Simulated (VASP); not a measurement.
OsCl4: single point with PBE

Slab: OsCl4, a slab with vacuum.

```
Cl Os
1.0
     3.58572    0.00000    0.00000
     0.07578    5.66224    0.00000
     0.00000    0.00000   14.38651
Cl Os
4 1
Direct
  0.45187 0.17009 0.13944
  0.43790 0.74244 0.27740
  0.99481 0.21571 0.32102
  0.03661 0.65931 0.07714
  0.94785 0.93416 0.21068
```

The cell was built by a generator and needn't be a form met in nature.

```
Program                : VASP 6.6.1
Task                   : single point
Functional             : PBE
Potentials or basis    : VASP PAW PBE potentials, release 64 (Cl, Os)
Cutoff                 : 520 eV
k mesh                 : 4 × 3 × 1
Occupations            : fermi-dirac, width 0.1 eV
Spin                   : no spin polarisation
Dipole correction      : no
Further INCAR settings : ALGO = Normal; EDIFF = 1e-07; NBANDS = 26
```

```
Largest force          : 2.040 eV/Å
Band gap on the k mesh : none (metal or under the smearing width)
```

Forces on the atoms (eV/Å):
```
Cl   0.146 -0.948  0.006
Cl   0.920 -0.547  0.318
Cl  -0.408  0.056  0.437
Cl  -0.650  1.291  1.274
Os  -0.008  0.148 -2.035
```

Levels at points of the mesh, in eV from the Fermi level:
```tsv
k point	band 15	band 16	band 17	band 18	band 19	band 20	band 21	band 22
(0.00, 0.00, 0.00)	-1.29	-1.14	-0.96	0.03	0.10	2.49	2.93	4.99
(0.50, 0.00, 0.00)	-1.76	-1.63	-0.87	-0.17	0.20	2.23	2.56	6.45
```

Wall time 44 s on 1 thread of Intel(R) Xeon(R) 6975P-C (Granite Rapids) (shared host), peak memory 0.36 GiB.

Caveat: the k mesh is coarse (spacing up to 0.44 Å⁻¹), so the values aren't converged. Spin-orbit coupling is left out, which matters for the levels of Os.
